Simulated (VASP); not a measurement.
Consider the following.

```xyz
12
Lattice="4.7372 0.0000 0.0000 0.0000 4.7372 0.0000 0.0000 0.0000 35.3706" Properties=species:S:1:pos:R:3 pbc="T T T"
Rb     0.0000     2.3686     9.3196
Rb     2.3686     0.0000    12.6579
Rb     0.0000     2.3686    16.0106
Rb     2.3686     0.0000    19.3600
Rb     0.0000     2.3686    22.7127
Rb     2.3686     0.0000    26.0510
Cl     0.0000     2.3686    12.6553
Cl     2.3686     0.0000     9.3093
Cl     0.0000     2.3686    19.3597
Cl     2.3686     0.0000    16.0109
Cl     0.0000     2.3686    26.0613
Cl     2.3686     0.0000    22.7153
```

Computed with PBE GGA, VASP's PBE PAW potentials (set 64) (plane waves; VASP 6.6.1). Settings: PREC = Normal, 400 eV cut-off, 4×4×1 Γ-centred mesh, Gaussian smearing of 0.050 eV, potentials Rb_sv Cl.

What does the run give for the energy per atom (σ→0), band gap (on the k-mesh) with the smallest direct gap where there is one?

```yaml
band gap (on the k-mesh): 4.70 eV
smallest direct gap (on the k-mesh): 4.70 eV
energy per atom (σ→0): -3.313 eV/atom
```

Total energies compare only between runs with the same potentials, cut-off and functional.

The cell is a thin slab with vacuum, built from RbCl (rock salt): (100) face.
